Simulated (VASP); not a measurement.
ZrTaO4:

```
Zr Ta O
1.0
     5.12635   -0.02764   -0.08298
    -0.02771    5.07019   -0.02429
    -1.20687   -0.01867    5.37480
Zr Ta O
2 2 8
Cartesian
  0.8839 0.2567 2.4563
  2.9667 2.6913 2.8043
  3.6555 4.7672 0.0763
  0.2407 2.1434 5.1603
  -0.3659 1.5730 3.2321
  4.2012 4.1363 2.0042
  2.5394 1.2261 1.3901
  1.3040 3.8495 3.9177
  3.7281 3.4118 4.8170
  0.2282 0.8772 0.5041
  1.9455 1.2097 4.0277
  1.9641 3.7387 1.1693
```

The cell was built by a generator and needn't be a form met in nature.

* Program: VASP 6.6.1
* Task: relaxation of cell and atoms
* Functional: PBE
* Potentials or basis: VASP PAW PBE potentials, release 64 (Zr_sv, Ta_pv, O)
* Cutoff: 520 eV
* k mesh: 5 × 5 × 5
* Occupations: gaussian, width 0.15 eV
* Spin: no spin polarisation

At the start: pressure 0.5 GPa; volume 11.60 Å³/atom.

Problem. Where does the relaxation end?

Solution. Over 23 steps the energy falls by 71.0 meV/atom and the volume is 11.51 Å³/atom (-0.8 %); space group P2_1 (No. 4, to 0.05 Å).

Step by step:
```tsv
step	energy change (eV)	largest force (eV/Å)	pressure (GPa)	volume (Å³)
1	0.0000	2.9592	0.48	139.18
2	-0.6363	1.6615	-2.52	139.81
3	-0.7242	0.8474	-2.69	139.66
4	-0.7919	0.7041	4.15	136.04
5	-0.8148	0.3719	1.69	137.22
6	-0.8350	0.3855	-1.20	138.60
7	-0.8382	0.2361	-0.43	138.23
8	-0.8459	0.1358	0.01	138.00
9	-0.8461	0.1417	0.08	137.96
10	-0.8487	0.0950	0.05	138.00
11	-0.8493	0.0781	0.02	138.01
12	-0.8493	0.0715	0.01	138.02
13	-0.8503	0.0486	-0.03	138.05
14	-0.8504	0.0617	-0.05	138.07
15	-0.8511	0.0433	-0.02	138.03
16	-0.8512	0.0438	0.00	138.01
17	-0.8516	0.0395	0.01	137.99
18	-0.8519	0.0816	0.11	137.94
19	-0.8519	0.0678	0.09	137.95
20	-0.8522	0.0494	-0.01	138.00
21	-0.8523	0.0335	-0.11	138.05
22	-0.8522	0.0339	-0.30	138.15
23	-0.8523	0.0297	-0.18	138.08
```

Final structure:
```cif
data_structure
_symmetry_space_group_name_H-M 'P 1'
_symmetry_Int_Tables_number 1
_cell_length_a 5.1308
_cell_length_b 5.1419
_cell_length_c 5.3529
_cell_angle_alpha 90.011
_cell_angle_beta 102.106
_cell_angle_gamma 90.035
_cell_volume 138.08
loop_
_atom_site_label
_atom_site_type_symbol
_atom_site_fract_x
_atom_site_fract_y
_atom_site_fract_z
_atom_site_occupancy
Zr1 Zr 0.27951 0.04286 0.45553 1
Zr2 Zr 0.71808 0.54264 0.54301 1
Ta1 Ta 0.71812 0.94308 0.03968 1
Ta2 Ta 0.27978 0.44352 0.95897 1
O1 O 0.07489 0.33320 0.60834 1
O2 O 0.92260 0.83290 0.39003 1
O3 O 0.56018 0.24457 0.25808 1
O4 O 0.43776 0.74416 0.74021 1
O5 O 0.94248 0.66902 0.90896 1
O6 O 0.05539 0.16918 0.08956 1
O7 O 0.56311 0.24120 0.77606 1
O8 O 0.43415 0.74180 0.22261 1
```

Timing: the PBE cell relaxation behind this (12 atoms in its input) took 11 min (wall time) on 4 MPI ranks of Intel Xeon Platinum 8488C (Sapphire Rapids). The command was `mpirun -np 4 vasp_std > vasp.out`. The host was shared with other jobs, which can slow a run.
